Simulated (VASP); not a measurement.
These are PBE GGA with D3 dispersion (zero damping), VASP's PBE PAW potentials (set 64) (plane waves; VASP 6.6.1) values and carry that method's errors.

The input files of a VASP run:

**KPOINTS**
```
Automatic mesh
0
G
  6 6 6
0 0 0
```

**INCAR**
```
SYSTEM  =  Mg2Ge
PREC  =  Accurate; ENCUT  =  520; LREAL  =  .FALSE.
LASPH  =  .TRUE.
EDIFF  =  1E-7; NELM  =  100; ALGO  =  Normal
LMAXMIX  =  4
ISMEAR  =  0; SIGMA  =  0.05
GGA  =  PE; IVDW  =  11
ISIF  =  2
LWAVE  =  .FALSE.; LCHARG  =  .FALSE.
```

### POSCAR
```
Mg2Ge
1
    0.0000000000     3.1934817100     3.1934817100
    3.1934817100     0.0000000000     3.1934817100
    3.1934817100     3.1934817100     0.0000000000
Mg Ge
2 1
Direct
  0.2500000000   0.2500000000   0.2500000000
  0.7500000000   0.7500000000   0.7500000000
  0.0000000000   0.0000000000   0.0000000000
```

POTCAR, in this order: Mg Ge_d (PBE.64 set). Program: vasp_std.

Output of the run:

File OSZICAR:
```
       N       E                     dE             d eps       ncg     rms          rms(c)
DAV:   1     0.752265566678E+02    0.75227E+02   -0.91856E+03   421   0.231E+03
DAV:   2     0.231948206317E+00   -0.74995E+02   -0.72662E+02   426   0.384E+02
DAV:   3    -0.858590573334E+01   -0.88179E+01   -0.86930E+01   526   0.967E+01
DAV:   4    -0.881728429894E+01   -0.23138E+00   -0.23128E+00   471   0.166E+01
DAV:   5    -0.882260111692E+01   -0.53168E-02   -0.53165E-02   542   0.269E+00    0.327E+00
DAV:   6    -0.841739409795E+01    0.40521E+00   -0.57393E-01   501   0.430E+00    0.172E+00
DAV:   7    -0.833380947339E+01    0.83585E-01   -0.29033E-01   526   0.380E+00    0.541E-01
DAV:   8    -0.833472095408E+01   -0.91148E-03   -0.17809E-02   501   0.233E+00    0.127E-01
DAV:   9    -0.833465247384E+01    0.68480E-04   -0.13202E-03   516   0.700E-01    0.283E-02
DAV:  10    -0.833467236661E+01   -0.19893E-04   -0.95771E-05   451   0.957E-02    0.115E-02
DAV:  11    -0.833467839547E+01   -0.60289E-05   -0.17008E-05   466   0.528E-02    0.395E-03
DAV:  12    -0.833467851821E+01   -0.12273E-06   -0.26627E-06   506   0.193E-02    0.117E-03
DAV:  13    -0.833467832833E+01    0.18987E-06   -0.18722E-07   445   0.338E-03    0.480E-04
DAV:  14    -0.833467826788E+01    0.60449E-07   -0.13471E-08   268   0.149E-03
   1 F= -.90107801E+01 E0= -.90107253E+01  d E =-.109542E-03
```

OUTCAR:
```
------------------------ aborting loop because EDIFF is reached ----------------------------------------
 Edisp (eV)   -0.67610
  FORCE on cell =-STRESS in cart. coord.  units (eV):
  Direction    XX          YY          ZZ          XY          YZ          ZX
  --------------------------------------------------------------------------------------
  Total      -0.53576    -0.53576    -0.53576     0.00000    -0.00000    -0.00000
  in kB     -13.17812   -13.17812   -13.17812     0.00000    -0.00000    -0.00000
  external pressure =      -13.18 kB  Pullay stress =        0.00 kB
  volume of cell :       65.14
      direct lattice vectors                 reciprocal lattice vectors
     0.000000000  3.193481710  3.193481710    -0.156568926  0.156568926  0.156568926
     3.193481710  0.000000000  3.193481710     0.156568926 -0.156568926  0.156568926
     3.193481710  3.193481710  0.000000000     0.156568926  0.156568926 -0.156568926
  FREE ENERGIE OF THE ION-ELECTRON SYSTEM (eV)
  ---------------------------------------------------
  free  energy   TOTEN  =        -9.0107800991 eV

  energy  without entropy=       -9.0106705573  energy(sigma->0) =       -9.01072533
```
(Selected blocks of OUTCAR.)

The compound is Mg2Ge in the antifluorite structure. This cell is one point of a volume scan, at 1.03 of the reference volume.
